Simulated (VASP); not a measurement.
Consider the following.

```
TiS2
1.0
    1.71451    -2.96961     0.00000
    1.71451     2.96961     0.00000
    0.00000     0.00000     5.91094
Ti S
1 2
Direct
  0.00000   0.00000   0.00000
  0.33333   0.66667   0.23687
  0.66667   0.33333   0.76313
```

Method: r2SCAN meta-GGA, VASP's PBE PAW potentials (set 64) (plane waves; VASP 6.6.1). Settings: 400 eV cut-off, 8×8×4 Γ-centred mesh, tetrahedra with Blöchl corrections, potentials Ti_sv S.

### Question
Give the energies of bands 7 to 15 at the high-symmetry points, in eV from the valence-band maximum.

### Answer

```json
[
 {"band": "7", "Γ": "-5.23", "M": "-5.30", "K": "-4.28", "A": "-4.06", "L": "-5.38", "H": "-4.41"},
 {"band": "8", "Γ": "-3.01", "M": "-3.90", "K": "-4.21", "A": "-2.99", "L": "-4.42", "H": "-4.41"},
 {"band": "9", "Γ": "-3.01", "M": "-2.92", "K": "-4.21", "A": "-2.99", "L": "-2.96", "H": "-3.99"},
 {"band": "10", "Γ": "-0.29", "M": "-2.85", "K": "-2.64", "A": "-2.23", "L": "-2.87", "H": "-2.93"},
 {"band": "11", "Γ": "0.00", "M": "-2.49", "K": "-2.64", "A": "-0.10", "L": "-1.46", "H": "-2.34"},
 {"band": "12", "Γ": "0.00", "M": "-1.64", "K": "-2.48", "A": "-0.10", "L": "-1.44", "H": "-2.34"},
 {"band": "13", "Γ": "0.66", "M": "0.45", "K": "1.34", "A": "0.65", "L": "0.24", "H": "1.36"},
 {"band": "14", "Γ": "0.66", "M": "1.71", "K": "1.97", "A": "0.65", "L": "1.70", "H": "1.76"},
 {"band": "15", "Γ": "1.24", "M": "2.12", "K": "1.97", "A": "1.75", "L": "2.09", "H": "1.76"}
]
```

The gap is indirect, 0.24 eV, from the valence maximum at Γ to the conduction minimum at L.

The compound is TiS2 in the 1T layered structure. It was relaxed first.
